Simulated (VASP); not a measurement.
# GeBrCl: constrained RPA: how the levels kept from screening move one pair's Coulomb integrals

GeBrCl, molecule in box, 3 atoms in the cell. PBE, constrained RPA for the effective Coulomb interaction; PAW potentials Cl_GW, Ge_d_GW, Br_GW (PBE set).

Room added around the molecule (Å): 8; Target states: HOMO and LUMO; Empty bands asked for: 283; Cutoff of the response function (eV): 80.

## Input

INCAR.step1:
```
SYSTEM = GeBrCl
ALGO = Normal
EDIFF = 1E-7
ENCUT = 420
GGA = PE
ISMEAR = -1
LASPH = .TRUE.
LCHARG = .FALSE.
LWAVE = .TRUE.
NELM = 150
PREC = Accurate
SIGMA = 0.02
```

INCAR.step2, as INCAR.step1 but for:
```
- NELM = 150
+ LOPTICS = .TRUE.
+ NBANDS = 297
+ NELM = 40
+ NELMIN = 12
```

INCAR.step3:
```
SYSTEM = GeBrCl
ALGO = CRPA
ENCUT = 420
ENCUTGW = 80
GGA = PE
ISMEAR = -1
LASPH = .TRUE.
LCHARG = .FALSE.
LOCALIZED_BASIS = BLOCH
LWAVE = .FALSE.
NBANDS = 300
NTARGET_STATES = 14 15
PREC = Accurate
PRECFOCK = Fast
SIGMA = 0.02
```

INCAR.step4, as INCAR.step3 but for:
```
+ NCRPA_BANDS = 14 15
```

INCAR.step5 to INCAR.step6 change the same tag again: NCRPA_BANDS = 13 14 15 16, 12 13 14 15 16 17.

KPOINTS:
```
k-points
0
Gamma
  1 1 1
```

POSCAR:
```
GeBrCl
1.0
    9.2700000000      0.0000000000      0.0000000000
    0.0000000000     11.4600000000      0.0000000000
    0.0000000000      0.0000000000      8.8500000000
Cl Ge Br
1 1 1
Direct
    0.5680474600      0.6509555000      0.5480904000
    0.4312945000      0.5150479900      0.4519096000
    0.5687055000      0.3490445000      0.5075254200
```

Commands (each step's output is kept before the next begins):
```
cat potpaw_PBE.64/Cl_GW/POTCAR potpaw_PBE.64/Ge_d_GW/POTCAR potpaw_PBE.64/Br_GW/POTCAR > POTCAR
cp INCAR.step1 INCAR
mpirun -np 4 vasp_std > vasp.out
cp INCAR.step2 INCAR
mpirun -np 4 vasp_std > vasp.out
cp INCAR.step3 INCAR
mpirun -np 4 vasp_std > vasp.out
rm WFULL*.tmp
cp INCAR.step4 INCAR
mpirun -np 4 vasp_std > vasp.out
rm WFULL*.tmp
cp INCAR.step5 INCAR
mpirun -np 4 vasp_std > vasp.out
rm WFULL*.tmp
cp INCAR.step6 INCAR
mpirun -np 4 vasp_std > vasp.out
```

## Result

- Smallest screened Coulomb mean in the table (eV): 6.25
- Largest (eV): 6.34

The same integrals with different levels kept from screening:

| Transitions left out of the screening | Number of target states | Screened Coulomb mean (eV) | Screened exchange between states (eV) | Bare exchange between states (eV) |
|---|---|---|---|---|
| nothing | 2 | 6.25 | 0.21 | 0.50 |
| HOMO and LUMO (bands 14 to 15) | 2 | 6.25 | 0.28 | 0.50 |
| HOMO-1 to LUMO+1 (bands 13 to 16) | 2 | 6.29 | 0.29 | 0.50 |
| HOMO-2 to LUMO+2 (bands 12 to 17) | 2 | 6.34 | 0.29 | 0.50 |

Target levels:

| Band | Energy (eV) | Occupation |
|---|---|---|
| 14 | -6.34 | 1.00 |
| 15 | -3.27 | 0.00 |

VASP 6.6.1 took 114 s on 4 cores (AMD EPYC 7R13 (Zen 3)), a shared host.
